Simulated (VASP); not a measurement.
# EuN (Fm-3m) in VASP: further runs

One crystal, EuN, is run at these levels: PBE; tasks: single point.

All numbers are computed with VASP 6.6.1; they aren't measurements. Logs are shortened: lines on timing, memory, paths and dates and some standing lists are left out, and cuts for length are marked.

### 1 The crystal as given

Symmetry: Fm-3m, No. 225, cubic system. Conventional cell: a = 5.014 Å, b = 5.014 Å, c = 5.014 Å, α = 90.00°, β = 90.00°, γ = 90.00°. Eu (site symmetry m-3m) is surrounded by 6 N at 2.51 Å. Around N (site symmetry m-3m) lie 6 Eu at 2.51 Å.

The cell comes from a database or a generator and needn't be the stable form of this composition.

### 2 Single point, PBE, collinear spin, typed start

The input, INCAR:

```
PREC = Accurate
ENCUT = 520
EDIFF = 1E-7
ISMEAR = 0
SIGMA = 0.05
LREAL = False
LASPH = True
NELM = 150
ALGO = Normal
ISIF = 2
LWAVE = False
LCHARG = False
ISPIN = 2
MAGMOM = 6 0
LORBIT = 11
LMAXMIX = 6
GGA = PE
NBANDS = 22
```

The input, KPOINTS:

```
Automatic mesh
0
Gamma
  7 7 7
```

The input, POSCAR:

```
EuN
1.0
    0.0000000000      2.5069990500      2.5069990500
    2.5069990500      0.0000000000      2.5069990500
    2.5069990500      2.5069990500      0.0000000000
Eu N
1 1
Direct
    0.5000000000      0.5000000000      0.5000000000
    0.0000000000      0.0000000000      0.0000000000
```

Potentials or basis: VASP PAW PBE potentials, release 64 (Eu, N).

Run with:

```
> cat potpaw_PBE.64/Eu/POTCAR potpaw_PBE.64/N/POTCAR > POTCAR
> mpirun -np 1 vasp_std > vasp.out
```

OUTCAR:

```text
PREC = Accurate
   ENCUT = 520
   EDIFF = 1E-7
   ISMEAR = 0
   LREAL = False
   LASPH = True
   NELM = 150
   ISIF = 2
   ISPIN = 2
   LORBIT = 11
   GGA = PE

 ion  position               nearest neighbor table
   1  0.500  0.500  0.500-   2 2.51   2 2.51   2 2.51   2 2.51   2 2.51   2 2.51
   2  0.000  0.000  0.000-   1 2.51   1 2.51   1 2.51   1 2.51   1 2.51   1 2.51

  LATTYP: Found a face centered cubic cell.
 ALAT       =     5.0139981000

  Lattice vectors:

 A1 = (   0.0000000000,   2.5069990500,   2.5069990500)
 A2 = (   2.5069990500,   0.0000000000,   2.5069990500)
 A3 = (   2.5069990500,   2.5069990500,   0.0000000000)

Analysis of symmetry for initial positions (statically):
=====================================================================
 Subroutine PRICEL returns:
 Original cell was already a primitive cell.

 Routine SETGRP: Setting up the symmetry group for a
 face centered cubic supercell.

 Subroutine GETGRP returns: Found 48 space group operations
 (whereof 48 operations were pure point group operations)
 out of a pool of 48 trial point group operations.

The static configuration has the point symmetry O_h .

Analysis of symmetry for dynamics (positions and initial velocities):
=====================================================================
 Subroutine PRICEL returns:
 Original cell was already a primitive cell.

 Routine SETGRP: Setting up the symmetry group for a
 face centered cubic supercell.

 Subroutine GETGRP returns: Found 48 space group operations
 (whereof 48 operations were pure point group operations)
 out of a pool of 48 trial point group operations.

The dynamic configuration has the point symmetry O_h .

Analysis of structural, dynamic, and magnetic symmetry:
=====================================================================
 Subroutine PRICEL returns:
 Original cell was already a primitive cell.

 Routine SETGRP: Setting up the symmetry group for a
 face centered cubic supercell.

 Subroutine GETGRP returns: Found 48 space group operations
 (whereof 48 operations were pure point group operations)
 out of a pool of 48 trial point group operations.

The overall configuration has the point symmetry O_h .

 Subroutine INISYM returns: Found 48 space group operations
 (whereof 48 operations are pure point group operations),
 and found     1 'primitive' translations

----------------------------------------------------------------------------------------

                                     Primitive cell

  volume of cell :      31.5132

  direct lattice vectors                    reciprocal lattice vectors
     0.000000000  2.506999050  2.506999050    -0.199441639  0.199441639  0.199441639
     2.506999050  0.000000000  2.506999050     0.199441639 -0.199441639  0.199441639
     2.506999050  2.506999050  0.000000000     0.199441639  0.199441639 -0.199441639

  length of vectors
     3.545432057  3.545432057  3.545432057     0.345443052  0.345443052  0.345443052

  position of ions in fractional coordinates (direct lattice)
     0.500000000  0.500000000  0.500000000
     0.000000000  0.000000000  0.000000000

  ion indices of the primitive-cell ions
   primitive index   ion index
                 1           1
                 2           2

----------------------------------------------------------------------------------------

 KPOINTS: Automatic mesh

Automatic generation of k-mesh.
 Grid dimensions read from file:
 generate k-points for:    7    7    7

 Generating k-lattice:

  Cartesian coordinates                     Fractional coordinates (reciprocal lattice)
    -0.028491663  0.028491663  0.028491663     0.142857143  0.000000000  0.000000000
     0.028491663 -0.028491663  0.028491663     0.000000000  0.142857143  0.000000000
     0.028491663  0.028491663 -0.028491663     0.000000000  0.000000000  0.142857143

  Length of vectors
     0.049349007  0.049349007  0.049349007

  Shift w.r.t. Gamma in fractional coordinates (k-lattice)
     0.000000000  0.000000000  0.000000000

 Subroutine IBZKPT returns following result:
 ===========================================

 Found     20 irreducible k-points:

 Following reciprocal coordinates:
            Coordinates               Weight
  0.000000  0.000000  0.000000      1.000000
  0.142857  0.000000  0.000000      8.000000
  0.285714  0.000000  0.000000      8.000000
  0.428571  0.000000  0.000000      8.000000
  0.142857  0.142857  0.000000      6.000000
  0.285714  0.142857  0.000000     24.000000
[... 12 lines left out ...]
 -0.428571  0.428571  0.142857     24.000000
 -0.285714  0.428571  0.142857     24.000000
   k-points           NKPTS =     20   k-points in BZ     NKDIM =     20   number of bands    NBANDS=     22
   number of dos      NEDOS =    301   number of ions     NIONS =      2
   total plane-waves  NPLWV =  21952
   dimension x,y,z NGX =    28 NGY =   28 NGZ =   28
   dimension x,y,z NGXF=    56 NGYF=   56 NGZF=   56
   ions per type =               1   1
   NGX,Y,Z   is equivalent  to a cutoff of  13.13, 13.13, 13.13 a.u.
   NGXF,Y,Z  is equivalent  to a cutoff of  26.26, 26.26, 26.26 a.u.
 SYSTEM =  unknown system
   PREC   = accura    normal or accurate (medium, high low for compatibility)
   ISTART =      0    job   : 0-new  1-cont  2-samecut
   ICHARG =      2    charge: 1-file 2-atom 10-const
   ISPIN  =      2    spin polarized calculation?
   LNONCOLLINEAR =      F non collinear calculations
   LSORBIT =      F    spin-orbit coupling
   LASPH  =      T    aspherical Exc in radial PAW
   ENCUT  =  520.0 eV  38.22 Ry    6.18 a.u.   6.59  6.59  6.59*2*pi/ulx,y,z
   NELM   =    150;   NELMIN=  2; NELMDL= -5     # of ELM steps
   EDIFF  = 0.1E-06   stopping-criterion for ELM
   LREAL  =      F    real-space projection
   EDIFFG = 0.1E-05   stopping-criterion for IOM
   NSW    =      0    number of steps for IOM
   IBRION =     -1    ionic relax: 0-MD 1-quasi-New 2-CG
   NFREE  =      0    steps in history (QN), initial steepest desc. (CG)
   ISIF   =      2    stress and relaxation
   ISYM   =      2    0-nonsym 1-usesym 2-fastsym
   POTIM  = 0.5000    time-step for ionic-motion
   TEBEG  =    0.0;   TEEND  =   0.0 temperature during run
   PSTRESS=    0.0 pullay stress
   NELECT =      22.0000    total number of electrons
   NUPDOWN=      -1.0000    fix difference up-down
   EMIN   =  10.00;   EMAX   =-10.00  energy-range for DOS
[... 5 lines left out ...]
     AMIX     =   0.40;   BMIX     =  1.00
     AMIX_MAG =   1.60;   BMIX_MAG =  1.00
  volume/ion in A,a.u.               =      15.76       106.33
  Fermi-wavevector in a.u.,A,eV,Ry     =   1.452284  2.744419 28.696440  2.109129
  Thomas-Fermi vector in A             =   2.569684
   LORBIT       =     11    0 simple, 1 ext, 2 COOP (PROOUT), +10 PAW based schemes
   GGA     = PE    functional components
   LHFCALC =     F    Hartree Fock is set to
   AEXX    =    0.0000 exact exchange contribution
   IVDW    =     0    specifies the selected vdW correction
   LEPSILON=     F    determine dielectric tensor
   LRPA    =     F    only Hartree local field effects (RPA)
 spin polarized calculation
 Gauss-broadening in eV      SIGMA  =   0.05
  energy-cutoff  :      520.00
  volume of cell :       31.51
 maximum number of plane-waves:       869
   NGX = 13   NGY = 13   NGZ = 13

 number of electron      22.0000002 magnetization       5.9996010

 Free energy of the ion-electron system (eV)
  ---------------------------------------------------
  ext. energy  EPLUGINS =         0.00000000
  ---------------------------------------------------
  free energy    TOTEN  =       -21.76986936 eV

  energy without entropy =      -21.76630460  energy(sigma->0) =      -21.76808698

 E-fermi :   3.4268     XC(G=0): -11.4649

 val. band max:        3.4040963852   @ k =  -0.2857   0.4286   0.1429
 cond. band min:       3.4299220250   @ k =  -0.2857   0.1429   0.0000
 fundamental gap:      0.0258256398
 Fermi energy:         3.4267545937

 spin component 1

 k-point     1 :       0.0000    0.0000    0.0000
  band No.  band energies     occupation
      1     -37.0989      1.00000
      2     -15.1804      1.00000
      3     -15.1804      1.00000
      4     -15.1804      1.00000
      5      -8.9425      1.00000
      6       2.1489      1.00000
[... 14 lines left out ...]
     21       8.9404      0.00000
     22      14.6965      0.00000

 k-point     2 :       0.1429    0.0000    0.0000
  band No.  band energies     occupation
      1     -37.0774      1.00000
      2     -15.4912      1.00000
      3     -15.2002      1.00000
      4     -15.2002      1.00000
      5      -8.5648      1.00000
      6       1.7784      1.00000
[... 14 lines left out ...]
     21       9.9886      0.00000
     22      15.9211      0.00000

 k-point     3 :       0.2857    0.0000    0.0000
  band No.  band energies     occupation
      1     -37.0287      1.00000
      2     -16.0952      1.00000
      3     -15.2441      1.00000
      4     -15.2441      1.00000
      5      -7.7975      1.00000
      6       0.7602      1.00000
[... 14 lines left out ...]
     21      12.0379      0.00000
     22      18.0527      0.00000
[... 376 lines left out ...]
 k-point    19 :      -0.4286    0.4286    0.1429
  band No.  band energies     occupation
      1     -36.9525      1.00000
      2     -16.1274      1.00000
      3     -15.6851      1.00000
      4     -15.5979      1.00000
      5      -8.2424      1.00000
      6       1.7226      1.00000
[... 14 lines left out ...]
     21      15.0174      0.00000
     22      16.0190      0.00000

 k-point    20 :      -0.2857    0.4286    0.1429
  band No.  band energies     occupation
      1     -36.9491      1.00000
      2     -15.9737      1.00000
      3     -15.9520      1.00000
      4     -15.5668      1.00000
      5      -8.0406      1.00000
      6       1.3053      1.00000
[... 14 lines left out ...]
     21      15.6917      0.00000
     22      17.1219      0.00000
 Fermi energy:         3.4267545937

 spin component 2

 k-point     1 :       0.0000    0.0000    0.0000
  band No.  band energies     occupation
      1     -34.2911      1.00000
      2     -13.0990      1.00000
      3     -13.0990      1.00000
      4     -13.0990      1.00000
      5      -9.3357      1.00000
      6       2.8971      1.00000
[... 14 lines left out ...]
     21       9.8291      0.00000
     22      15.8882      0.00000

 k-point     2 :       0.1429    0.0000    0.0000
  band No.  band energies     occupation
      1     -34.2637      1.00000
      2     -13.5710      1.00000
      3     -13.1201      1.00000
      4     -13.1201      1.00000
      5      -8.8386      1.00000
      6       2.1554      1.00000
[... 14 lines left out ...]
     21      10.8292      0.00000
     22      17.0451      0.00000

 k-point     3 :       0.2857    0.0000    0.0000
  band No.  band energies     occupation
      1     -34.2014      1.00000
      2     -14.3808      1.00000
      3     -13.1668      1.00000
      4     -13.1668      1.00000
      5      -7.9645      1.00000
      6       0.8682      1.00000
[... 14 lines left out ...]
     21      12.7978      0.00000
     22      19.2255      0.00000
[... 376 lines left out ...]
 k-point    19 :      -0.4286    0.4286    0.1429
  band No.  band energies     occupation
      1     -34.1044      1.00000
      2     -14.2933      1.00000
      3     -13.7158      1.00000
      4     -13.6531      1.00000
      5      -8.6125      1.00000
      6       1.8363      1.00000
[... 14 lines left out ...]
     21      15.9594      0.00000
     22      16.8953      0.00000

 k-point    20 :      -0.2857    0.4286    0.1429
  band No.  band energies     occupation
      1     -34.0999      1.00000
      2     -14.1577      1.00000
      3     -14.0396      1.00000
      4     -13.5982      1.00000
      5      -8.3541      1.00000
      6       1.2988      1.00000
[... 14 lines left out ...]
     21      16.3646      0.00000
     22      18.1614      0.00000

------------------------ aborting loop because EDIFF is reached ----------------------------------------

  FORCE on cell =-STRESS in cart. coord.  units (eV):
  Direction    XX          YY          ZZ          XY          YZ          ZX
  --------------------------------------------------------------------------------------
  -------------------------------------------------------------------------------------
  Total        0.4227489      0.4227489      0.4227489      0.0000000      0.0000000      0.0000000
  in kB       21.4931755     21.4931755     21.4931755      0.0000000      0.0000000      0.0000000
  external PRESSURE =      21.4931755 kB  Pullay stress =       0.0000000 kB

 VOLUME and BASIS-vectors are now :
 -----------------------------------------------------------------------------
  energy-cutoff  :      520.00
  volume of cell :       31.51
      direct lattice vectors                 reciprocal lattice vectors
     0.000000000  2.506999050  2.506999050    -0.199441639  0.199441639  0.199441639
     2.506999050  0.000000000  2.506999050     0.199441639 -0.199441639  0.199441639
     2.506999050  2.506999050  0.000000000     0.199441639  0.199441639 -0.199441639

 POSITION                                       TOTAL-FORCE (eV/Angst)
 -----------------------------------------------------------------------------------
      2.50700      2.50700      2.50700         0.000000     -0.000000      0.000000
      0.00000      0.00000      0.00000        -0.000000      0.000000     -0.000000
 -----------------------------------------------------------------------------------
    total drift:                                0.000000      0.000000      0.000000

  FREE ENERGIE OF THE ION-ELECTRON SYSTEM (eV)
  ---------------------------------------------------
  free  energy   TOTEN  =       -21.7698693626 eV

  energy  without entropy=      -21.7663045952  energy(sigma->0) =      -21.76808698

 total charge

# of ion       s       p       d       f       tot
--------------------------------------------------
    1        2.052   5.768   0.564   6.293  14.677
    2        1.262   2.354   0.000   0.000   3.616
--------------------------------------------------
tot          3.313   8.122   0.564   6.293  18.293

 magnetization (x)

# of ion       s       p       d       f       tot
--------------------------------------------------
    1       -0.009  -0.105   0.096   6.164   6.145
    2       -0.015  -0.303   0.000   0.000  -0.318
--------------------------------------------------
tot         -0.025  -0.408   0.096   6.164   5.827
```

Run time: 39 s. Hardware: 1 thread of Intel Xeon 6975P-C (Granite Rapids), shared host; peak memory 0.2 GiB.

Results:

* Free energy: -21.7699 eV
* Pressure: 2.1 GPa
* Band gap on the k mesh: none (metal or under the smearing width)
* Net moment: 6.00 μB per cell
* Site moments: Eu +6.14; N -0.32 μB
* Valence electrons inside the program's atomic spheres: Eu 14.68; N 3.62

Levels at points of the mesh, in eV from the Fermi level:
Spin up:
| k point | band 10 | band 11 | band 12 | band 13 | band 14 | band 15 | band 16 | band 17 |
| --- | --- | --- | --- | --- | --- | --- | --- | --- |
| (0.00, 0.00, 0.00) | -0.28 | -0.28 | -0.28 | 1.44 | 1.44 | 1.44 | 3.31 | 3.31 |
Spin down:
| k point | band 5 | band 6 | band 7 | band 8 | band 9 | band 10 | band 11 | band 12 |
| --- | --- | --- | --- | --- | --- | --- | --- | --- |
| (0.00, 0.00, 0.00) | -12.76 | -0.53 | -0.53 | -0.53 | 3.78 | 4.15 | 4.15 | 4.15 |

Caveat: spin-orbit coupling is left out, which moves the levels of the heavy elements; a cell with one magnetic atom can't hold antiferromagnetic order, which such compounds often take; without U or exact exchange the f levels are misplaced, which can shift volumes. The state reached can hang on the start; a lower one may exist.

(Part 1 of 2 ends here.)
